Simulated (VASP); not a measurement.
# GeCl2: band edges, masses and strain, part 6 of 8

The runs below take GeCl2 at its given cell and follow the band edges through several levels. The cell is generated by rule, not measured, and may not be a known phase.

VASP 6.6.1, plane waves and PAW; the level of theory is named at each step.

So far, least gap on mesh and path (eV): step 3 (bands on a dense mesh, LDA) 1.71; step 5 (bands with spin-orbit coupling, LDA, spin-orbit coupling) 1.71; step 8 (bands on the mesh of the strain series, LDA) 1.72.

**10. Bands of the strained cell, strain hydrostatic -0.5 %**

Level of this step: LDA; plane waves and PAW (Ge_d, Cl); invented cell (VASP).

The gap is read at the strained, relaxed geometry.

Input file INCAR:

```
SYSTEM = GeCl2
PREC = Accurate
ENCUT = 410
EDIFF = 1E-06
NELM = 100
ISMEAR = 0
SIGMA = 0.02
LREAL = .FALSE.
ALGO = Normal
GGA = CA
NBANDS = 27
LORBIT = 11
LWAVE = .FALSE.
LCHARG = .FALSE.
KPAR = 4
ISIF = 2
```

Input file POSCAR:

```
GeCl2
1.0
    0.0000000000      3.0350087000      3.0350087000
    3.0350087000      0.0000000000      3.0350087000
    3.0350087000      3.0350087000      0.0000000000
Ge Cl
1 2
Direct
    0.0000000000      0.0000000000      0.0000000000
    0.2500000000      0.2500000000      0.2500000000
    0.7500000000      0.7500000000      0.7500000000
```

Input file KPOINTS:

```
Automatic mesh
0
Gamma
8 8 8
0 0 0
```

Input file KPOINTS_OPT:

```
Line mode
16
Line-mode
Reciprocal
  0.00000000   0.00000000   0.00000000 GAMMA
  0.50000000   0.00000000   0.50000000 X

  0.50000000   0.00000000   0.50000000 X
  0.50000000   0.25000000   0.75000000 W

  0.50000000   0.25000000   0.75000000 W
  0.37500000   0.37500000   0.75000000 K

  0.37500000   0.37500000   0.75000000 K
  0.00000000   0.00000000   0.00000000 GAMMA

  0.00000000   0.00000000   0.00000000 GAMMA
  0.50000000   0.50000000   0.50000000 L

  0.50000000   0.50000000   0.50000000 L
  0.62500000   0.25000000   0.62500000 U

  0.62500000   0.25000000   0.62500000 U
  0.50000000   0.25000000   0.75000000 W

  0.50000000   0.25000000   0.75000000 W
  0.50000000   0.50000000   0.50000000 L

  0.50000000   0.50000000   0.50000000 L
  0.37500000   0.37500000   0.75000000 K

  0.62500000   0.25000000   0.62500000 U
  0.50000000   0.00000000   0.50000000 X
```

Potentials, in the order of the species: Ge_d and Cl (LDA family, release 64).

On the command line:

```bash
> mpirun -np 4 vasp_std
```

Output:

```text
[... set-up lines as in an earlier step ...]
 entering main loop
       N       E                     dE             d eps       ncg     rms          rms(c)
DAV:   1     0.218585823022E+03    0.21859E+03   -0.11163E+04  2057   0.182E+03
DAV:   2     0.187845256225E+02   -0.19980E+03   -0.18351E+03  1752   0.551E+02
DAV:   3    -0.106035915857E+02   -0.29388E+02   -0.29006E+02  1830   0.103E+02
DAV:   4    -0.116288175527E+02   -0.10252E+01   -0.10239E+01  1952   0.210E+01
DAV:   5    -0.116480041669E+02   -0.19187E-01   -0.19183E-01  1905   0.322E+00    0.871E+00
DAV:   6    -0.113493888891E+02    0.29862E+00   -0.51416E-01  2241   0.444E+00    0.522E+00
DAV:   7    -0.113334318475E+02    0.15957E-01   -0.14184E-01  2013   0.170E+00    0.207E+00
DAV:   8    -0.113314817668E+02    0.19501E-02   -0.22424E-02  2183   0.127E+00    0.177E-01
DAV:   9    -0.113308887596E+02    0.59301E-03   -0.25153E-03  2333   0.490E-01    0.526E-02
DAV:  10    -0.113309070076E+02   -0.18248E-04   -0.13653E-04  1878   0.606E-02    0.295E-02
DAV:  11    -0.113309100983E+02   -0.30907E-05   -0.79035E-06  1813   0.278E-02    0.546E-03
DAV:  12    -0.113309101058E+02   -0.75675E-08   -0.15037E-06  1659   0.140E-02
   1 F= -.11330910E+02 E0= -.11330910E+02  d E =-.226331E-55
 Start KPOINTS_OPT (optional k-point list driver)
k-point batch [1-29\160]
       N       E                     dE             ncg
DAV:   1     0.704608204164E+02   -0.18041E+05     2120
DAV:   2    -0.558165591993E+04   -0.56521E+04     1738
DAV:   3    -0.639716841707E+04   -0.81551E+03     1870
DAV:   4    -0.642569826743E+04   -0.28530E+02     1832
DAV:   5    -0.642621996680E+04   -0.52170E+00     1922
DAV:   6    -0.642623438469E+04   -0.14418E-01     1903
DAV:   7    -0.642623487640E+04   -0.49171E-03     1955
DAV:   8    -0.642623489537E+04   -0.18970E-04     1872
DAV:   9    -0.642623489601E+04   -0.63491E-06     1251
[...]
k-point batch [146-160\160]
       N       E                     dE             ncg
DAV:   1     0.114096122614E+05   -0.12398E+05     1074
DAV:   2     0.831947998299E+04   -0.30901E+04      923
DAV:   3     0.786850204560E+04   -0.45098E+03      929
DAV:   4     0.785229814473E+04   -0.16204E+02      960
DAV:   5     0.785199800181E+04   -0.30014E+00      930
DAV:   6     0.785198946690E+04   -0.85349E-02      976
DAV:   7     0.785198916459E+04   -0.30231E-03      941
DAV:   8     0.785198915284E+04   -0.11757E-04      965
DAV:   9     0.785198915243E+04   -0.40788E-06      565
```

Wall time 38 s (4 MPI ranks of Intel Xeon Platinum 8488C (Sapphire Rapids), shared host); peak memory 0.64 GiB.

Parts of OUTCAR (step 10):

```text
   NELECT =      28.0000    total number of electrons

 E-fermi :   5.0891

 k-point     1 :       0.0000    0.0000    0.0000
  band No.  band energies     occupation
    ...
     10       0.5206      2.00000
     11       0.5206      2.00000
     12       2.2806      2.00000
     13       2.2806      2.00000
     14       2.2806      2.00000
     15       6.7717      0.00000
     16       6.7717      0.00000
     17       6.7717      0.00000
     18      11.7657      0.00000
     19      11.7657      0.00000
    ...

  Total        4.4489126      4.4489126      4.4489126     -0.0000000     -0.0000000      0.0000000
  in kB      127.4836928    127.4836928    127.4836928     -0.0000000     -0.0000000      0.0000000
  external PRESSURE =     127.4836928 kB  Pullay stress =       0.0000000 kB

 POSITION                                       TOTAL-FORCE (eV/Angst)
 -----------------------------------------------------------------------------------
      0.00000      0.00000      0.00000         0.000000      0.000000      0.000000
      1.51750      1.51750      1.51750         0.000000      0.000000     -0.000000
      4.55251      4.55251      4.55251        -0.000000     -0.000000      0.000000
 -----------------------------------------------------------------------------------
    total drift:                               -0.000000     -0.000000      0.000000

  FREE ENERGIE OF THE ION-ELECTRON SYSTEM (eV)
  ---------------------------------------------------
  free  energy   TOTEN  =       -11.3309101058 eV

  energy  without entropy=      -11.3309101058  energy(sigma->0) =      -11.33091011

[... 9 parts as in an earlier step ...]

[... 8 further parts left out ...]
```

Numbers from this step:

```yaml
bands: 27
fermi_energy: 5.089 eV
pressure: 12.75 GPa
least_gap_on_mesh_and_path: 1.646 eV
least_direct_gap_on_mesh_and_path: 3.216 eV
conduction_bottom_at_k: 0.1667, 0, 0.1667
```

Electronic bands along the path, in eV, zero at the valence-band top; v1 is the highest filled band, c1 the lowest empty one:

```tsv
point	v4	v3	v2	v1	c1	c2	c3	c4
Γ	-4.35	-2.59	-2.59	-2.59	1.90	1.90	1.90	6.89
0.53 of the way	-2.62	-1.83	-1.83	-1.81	1.85	3.99	3.99	7.81
X	-2.06	-1.34	-1.34	-0.82	2.89	5.63	5.63	6.90
0.47 of the way	-2.26	-1.66	-1.28	-0.89	3.57	4.73	5.42	7.46
W	-4.12	-1.14	-1.12	-1.03	3.87	4.69	4.69	7.88
0.53 of the way	-3.17	-1.47	-1.18	-1.01	4.18	4.33	4.97	7.43
K	-2.53	-1.95	-1.22	-0.99	4.24	4.57	4.89	7.06
0.53 of the way	-3.84	-3.72	-1.86	-0.91	2.66	3.03	3.76	7.78
Γ	-4.35	-2.59	-2.59	-2.59	1.90	1.90	1.90	6.89
0.53 of the way	-4.29	-3.07	-3.07	-0.62	2.92	2.92	3.26	8.34
L	-4.25	-3.50	-3.50	0.00	4.15	4.15	5.51	7.80
0.53 of the way	-3.56	-2.67	-1.91	-0.50	4.28	4.34	5.16	6.76
U	-2.53	-1.95	-1.22	-0.99	4.24	4.57	4.89	7.06
0.47 of the way	-3.17	-1.47	-1.18	-1.01	4.18	4.33	4.97	7.43
W	-4.12	-1.14	-1.12	-1.03	3.87	4.69	4.69	7.88
0.47 of the way	-4.23	-2.10	-1.80	-0.62	4.15	4.45	5.06	6.90
L	-4.25	-3.50	-3.50	0.00	4.15	4.15	5.51	7.80
0.47 of the way	-3.72	-2.80	-2.13	-0.40	4.27	4.29	5.25	6.81
K	-2.53	-1.95	-1.22	-0.99	4.24	4.57	4.89	7.06
jump to U	-2.53	-1.95	-1.22	-0.99	4.24	4.57	4.89	7.06
0.53 of the way	-1.84	-1.68	-1.49	-0.86	3.29	5.17	5.46	7.19
X	-2.06	-1.34	-1.34	-0.82	2.89	5.63	5.63	6.90
```

Of the projections kept (Ge, Cl), the largest for each band there; the rest of the weight can lie on other orbitals:

```tsv
point	v4	v3	v2	v1	c1	c2	c3	c4
Γ	Cl 0.96	Cl 0.82	Cl 0.82	Cl 0.82	Ge 0.67	Ge 0.67	Ge 0.67	Ge 1.00
X	Cl 0.51	Cl 0.98	Cl 0.98	Cl 1.00	Ge 0.76	Ge 0.71	Ge 0.71	Cl 0.68
W	Cl 0.86	Cl 0.98	Cl 0.58	Cl 1.00	Ge 0.95	Ge 0.65	Ge 0.65	Cl 0.62
K	Cl 0.89	Cl 0.97	Cl 0.58	Cl 0.99	Ge 0.61	Ge 0.80	Ge 0.74	Cl 0.66
Γ	Cl 0.96	Cl 0.82	Cl 0.82	Cl 0.82	Ge 0.67	Ge 0.67	Ge 0.67	Ge 1.00
L	Cl 0.90	Cl 0.96	Cl 0.96	Cl 0.70	Ge 0.66	Ge 0.66	Ge 0.55	Ge 0.84
```

Between step 8 and this run (strain hydrostatic -0.5 %) the value for the least gap on mesh and path moves from 1.72 eV to 1.65 eV.

**11. Strained cell, atoms relaxed, strain hydrostatic 0.5 %**

Edit INCAR of step 10 so:

```diff
@@ -10,3 +10,3 @@
 GGA = CA
-NBANDS = 27
+NBANDS = 20
 LORBIT = 11
@@ -15,2 +15,5 @@
 KPAR = 4
+IBRION = 2
+NSW = 30
 ISIF = 2
+EDIFFG = -0.003
```

Input file POSCAR:

```
GeCl2
1.0
    0.0000000000      3.0655113000      3.0655113000
    3.0655113000      0.0000000000      3.0655113000
    3.0655113000      3.0655113000      0.0000000000
Ge Cl
1 2
Direct
    0.0000000000      0.0000000000      0.0000000000
    0.2500000000      0.2500000000      0.2500000000
    0.7500000000      0.7500000000      0.7500000000
```

KPOINTS is that of step 10.

On the command line:

```bash
> mpirun -np 4 vasp_std
```

Output:

```text
[... set-up lines as in an earlier step ...]
 entering main loop
       N       E                     dE             d eps       ncg     rms          rms(c)
DAV:   1     0.223633365536E+03    0.22363E+03   -0.12054E+04  1404   0.238E+03
DAV:   2     0.163455384158E+02   -0.20729E+03   -0.19783E+03  1336   0.600E+02
DAV:   3    -0.107443824047E+02   -0.27090E+02   -0.26791E+02  1348   0.129E+02
DAV:   4    -0.117632704007E+02   -0.10189E+01   -0.10177E+01  1368   0.278E+01
[...]
DAV:  10    -0.114528575677E+02   -0.22169E-04   -0.15911E-04  1328   0.918E-02    0.317E-02
DAV:  11    -0.114528606114E+02   -0.30438E-05   -0.91814E-06  1284   0.275E-02    0.821E-03
DAV:  12    -0.114528603891E+02    0.22237E-06   -0.30652E-06  1208   0.292E-02
   1 F= -.11452860E+02 E0= -.11452860E+02  d E =-.114529E+02
[...]
reached required accuracy - stopping structural energy minimisation
```

Run time: 9.8 s. Hardware: 4 MPI ranks; peak memory 0.58 GiB.

Parts of OUTCAR (step 11):

```text
  Total        3.5260866      3.5260866      3.5260866      0.0000000      0.0000000     -0.0000000
  in kB       98.0538837     98.0538837     98.0538837      0.0000000      0.0000000     -0.0000000
  external PRESSURE =      98.0538837 kB  Pullay stress =       0.0000000 kB

 POSITION                                       TOTAL-FORCE (eV/Angst)
 -----------------------------------------------------------------------------------
      0.00000      0.00000      0.00000         0.000000      0.000000      0.000000
      1.53276      1.53276      1.53276        -0.000000     -0.000000     -0.000000
      4.59827      4.59827      4.59827         0.000000      0.000000      0.000000
 -----------------------------------------------------------------------------------
    total drift:                                0.000000     -0.000000     -0.000000

  FREE ENERGIE OF THE ION-ELECTRON SYSTEM (eV)
  ---------------------------------------------------
  free  energy   TOTEN  =       -11.4528603891 eV

  energy  without entropy=      -11.4528603891  energy(sigma->0) =      -11.45286039

[... 2 parts as in an earlier step ...]

[... 2 further parts left out ...]
[key lines of the parts left out:]
E-fermi :   4.4983
```

The forces vanish from the start, and no atom moves.

**12. Bands of the strained cell, strain hydrostatic 0.5 %**

Edit INCAR of step 11 so:

```diff
@@ -10,3 +10,3 @@
 GGA = CA
-NBANDS = 20
+NBANDS = 27
 LORBIT = 11
@@ -15,5 +15,2 @@
 KPAR = 4
-IBRION = 2
-NSW = 30
 ISIF = 2
-EDIFFG = -0.003
```

POSCAR is that of step 11.

KPOINTS is that of step 11.

KPOINTS_OPT is that of step 10.

On the command line:

```bash
> mpirun -np 4 vasp_std
```

Output:

```text
[... set-up lines as in an earlier step ...]
 entering main loop
       N       E                     dE             d eps       ncg     rms          rms(c)
DAV:   1     0.220867653887E+03    0.22087E+03   -0.11073E+04  2040   0.174E+03
DAV:   2     0.195929541497E+02   -0.20127E+03   -0.18518E+03  1769   0.546E+02
DAV:   3    -0.106525440454E+02   -0.30245E+02   -0.29857E+02  1813   0.104E+02
DAV:   4    -0.117691986009E+02   -0.11167E+01   -0.11152E+01  1918   0.219E+01
[...]
DAV:  10    -0.114528572845E+02   -0.22735E-04   -0.16822E-04  1898   0.651E-02    0.326E-02
DAV:  11    -0.114528603770E+02   -0.30926E-05   -0.10566E-05  1850   0.326E-02    0.821E-03
DAV:  12    -0.114528604504E+02   -0.73360E-07   -0.15766E-06  1751   0.143E-02
   1 F= -.11452860E+02 E0= -.11452860E+02  d E =-.127853E-16
 Start KPOINTS_OPT (optional k-point list driver)
k-point batch [1-29\160]
       N       E                     dE             ncg
DAV:   1    -0.575789223724E+02   -0.17223E+05     2075
DAV:   2    -0.580904011234E+04   -0.57515E+04     1763
DAV:   3    -0.664398105651E+04   -0.83494E+03     1875
DAV:   4    -0.667308625103E+04   -0.29105E+02     1801
DAV:   5    -0.667363114857E+04   -0.54490E+00     1994
DAV:   6    -0.667364605481E+04   -0.14906E-01     1831
DAV:   7    -0.667364658481E+04   -0.53000E-03     2035
DAV:   8    -0.667364660603E+04   -0.21217E-04     1783
DAV:   9    -0.667364660677E+04   -0.74048E-06     1272
[...]
k-point batch [146-160\160]
       N       E                     dE             ncg
DAV:   1     0.117243113439E+05   -0.12429E+05     1035
DAV:   2     0.869947245141E+04   -0.30248E+04      891
DAV:   3     0.825784237312E+04   -0.44163E+03      963
DAV:   4     0.824175916980E+04   -0.16083E+02      953
DAV:   5     0.824146111737E+04   -0.29805E+00      944
DAV:   6     0.824145264153E+04   -0.84758E-02      971
DAV:   7     0.824145232940E+04   -0.31213E-03      961
DAV:   8     0.824145231655E+04   -0.12849E-04      963
DAV:   9     0.824145231608E+04   -0.47454E-06      585
```

It took 54 s on 4 MPI ranks; peak memory 0.68 GiB.

Parts of OUTCAR (step 12):

```text
  Total        3.5277797      3.5277797      3.5277797      0.0000000      0.0000000     -0.0000000
  in kB       98.1009649     98.1009649     98.1009649      0.0000000      0.0000000     -0.0000000
  external PRESSURE =      98.1009649 kB  Pullay stress =       0.0000000 kB

 POSITION                                       TOTAL-FORCE (eV/Angst)
 -----------------------------------------------------------------------------------
      0.00000      0.00000      0.00000         0.000000     -0.000000      0.000000
      1.53276      1.53276      1.53276        -0.000000     -0.000000     -0.000000
      4.59827      4.59827      4.59827         0.000000      0.000000      0.000000
 -----------------------------------------------------------------------------------
    total drift:                                0.000000     -0.000000     -0.000000

  FREE ENERGIE OF THE ION-ELECTRON SYSTEM (eV)
  ---------------------------------------------------
  free  energy   TOTEN  =       -11.4528604504 eV

  energy  without entropy=      -11.4528604504  energy(sigma->0) =      -11.45286045

[... 2 parts as in an earlier step ...]

[... 1 further part left out ...]
[key lines of the parts left out:]
E-fermi :   4.5226
```

The run ends at a pressure of 9.81 GPa.

**13. Strained cell, atoms relaxed, strain along x -0.5 %**

Edit INCAR of step 12 so:

```diff
@@ -10,3 +10,3 @@
 GGA = CA
-NBANDS = 27
+NBANDS = 20
 LORBIT = 11
@@ -15,2 +15,5 @@
 KPAR = 4
+IBRION = 2
+NSW = 30
 ISIF = 2
+EDIFFG = -0.003
```

Input file POSCAR:

```
GeCl2
1.0
    0.0000000000      3.0502600000      3.0502600000
    3.0350087000      0.0000000000      3.0502600000
    3.0350087000      3.0502600000      0.0000000000
Ge Cl
1 2
Direct
    0.0000000000      0.0000000000      0.0000000000
    0.2500000000      0.2500000000      0.2500000000
    0.7500000000      0.7500000000      0.7500000000
```

KPOINTS is that of step 12.

On the command line:

```bash
> mpirun -np 4 vasp_std
```

Output:

```text
[... set-up lines as in an earlier step ...]
 entering main loop
       N       E                     dE             d eps       ncg     rms          rms(c)
DAV:   1     0.213265274089E+03    0.21327E+03   -0.12152E+04  2856   0.238E+03
DAV:   2     0.156457214223E+02   -0.19762E+03   -0.18747E+03  2632   0.565E+02
DAV:   3    -0.107361680406E+02   -0.26382E+02   -0.26034E+02  2796   0.128E+02
DAV:   4    -0.116732700913E+02   -0.93710E+00   -0.93568E+00  2764   0.263E+01
[...]
DAV:  10    -0.113743731527E+02   -0.19612E-04   -0.14281E-04  2688   0.875E-02    0.310E-02
DAV:  11    -0.113743759199E+02   -0.27672E-05   -0.89928E-06  2656   0.269E-02    0.703E-03
DAV:  12    -0.113743756972E+02    0.22270E-06   -0.29100E-06  2436   0.287E-02
   1 F= -.11374376E+02 E0= -.11374376E+02  d E =-.113744E+02
[...]
reached required accuracy - stopping structural energy minimisation
```

Elapsed: 14 s, on 4 MPI ranks; peak memory 0.63 GiB.

OUTCAR, selected parts (step 13):

```text
  Total        4.2830854      4.0601567      4.0601567      0.0000000      0.0000000     -0.0000000
  in kB      121.5076611    115.1833535    115.1833535      0.0000000      0.0000000     -0.0000000
  external PRESSURE =     117.2914560 kB  Pullay stress =       0.0000000 kB

 POSITION                                       TOTAL-FORCE (eV/Angst)
 -----------------------------------------------------------------------------------
      0.00000      0.00000      0.00000        -0.000000     -0.000000      0.000000
      1.51750      1.52513      1.52513         0.000000     -0.000000      0.000000
      4.55251      4.57539      4.57539        -0.000000      0.000000     -0.000000
 -----------------------------------------------------------------------------------
    total drift:                               -0.000000     -0.000000      0.000000

  FREE ENERGIE OF THE ION-ELECTRON SYSTEM (eV)
  ---------------------------------------------------
  free  energy   TOTEN  =       -11.3743756972 eV

  energy  without entropy=      -11.3743756972  energy(sigma->0) =      -11.37437570

[... 1 part as in an earlier step ...]

[... 3 further parts left out ...]
[key lines of the parts left out:]
E-fermi :   4.8190
```

The run keeps the 16 symmetry operations of its start, so it cannot find a distortion of lower symmetry.

The forces vanish from the start, and no atom moves.

(Continued in part 7 of 8.)

[Lines on the potential files, build, host, timing and source positions are cut from VASP's logs without a mark.]

[Logs are printed without paths, hosts, clocks, repeated set-up lines and the standing remarks that a program may print on its own settings, such as how far it seeks lower states.]

[Hosts, paths, dates, database ids (printed as entryN), source tags and the programs' standing remarks are cut or masked in the printed files.]

[In band tables of VASP the shares of atoms and orbitals are scaled to a sum of 1 inside the atoms' spheres.]
